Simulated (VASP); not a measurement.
Input of a VASP 6.6.1 run:

INCAR

```
  PREC = Accurate
  ENCUT = 500
  EDIFF = 1E-6
  ISMEAR = -1
  SIGMA = 0.05
  LREAL = False
  LASPH = True
  NELM = 80
  ALGO = Fast
  ISIF = 2
  LWAVE = False
  LCHARG = False
  ISPIN = 2
  MAGMOM = 0.5 -0.5 0 0
  LORBIT = 11
  GGA = PE
  IVDW = 11
  LHYPERFINE = True
```

File KPOINTS:

```
regular mesh
0
Gamma
  7 8 8
```

File POSCAR:

```
Al2HCl
1.0
    4.1614431300      0.0000000000      0.0000000000
    0.0000000000      1.8519055600      5.0051054800
    0.0000000000     -1.8519055600      5.0051054800
Al H Cl
2 1 1
Cartesian
    0.0000000000      0.0000000000      1.4040749329
    2.0807215650      0.0000000000      8.5975340527
    2.0807215650      0.0000000000      5.7930636402
    0.0000000000      0.0000000000      4.2257492943
```

Potentials or basis: VASP PAW PBE potentials, release 64 (Al, H, Cl).

Command:

```console
$ cat potpaw_PBE.64/Al/POTCAR potpaw_PBE.64/H/POTCAR potpaw_PBE.64/Cl/POTCAR > POTCAR
$ mpirun -np 1 vasp_std > vasp.out
```

Problem. Estimate the dispersion energy per atom.

Solution. -0.124 eV.

Problem. Predict the band gap on the k mesh.

Solution. None (metal or under the smearing width).

Problem. What does it give for the net moment?

Solution. 0.00 μB per cell.

Problem. Estimate the pressure.

Solution. 1.4 GPa.

Hyperfine coupling, principal values (MHz):
```tsv
atom	values
1 Al	0.0, 0.0, 0.0
2 Al	0.0, 0.0, 0.0
3 H	0.0, 0.0, 0.0
4 Cl	0.0, 0.0, 0.0
```

Caveat: pairwise dispersion overbinds metals, which lowers pressure and volume.

Cost: the VASP run behind this (4 atoms in its input) took 2.6 min on one MPI rank of Intel Xeon Platinum 8375C (Ice Lake). The host was shared with other jobs.
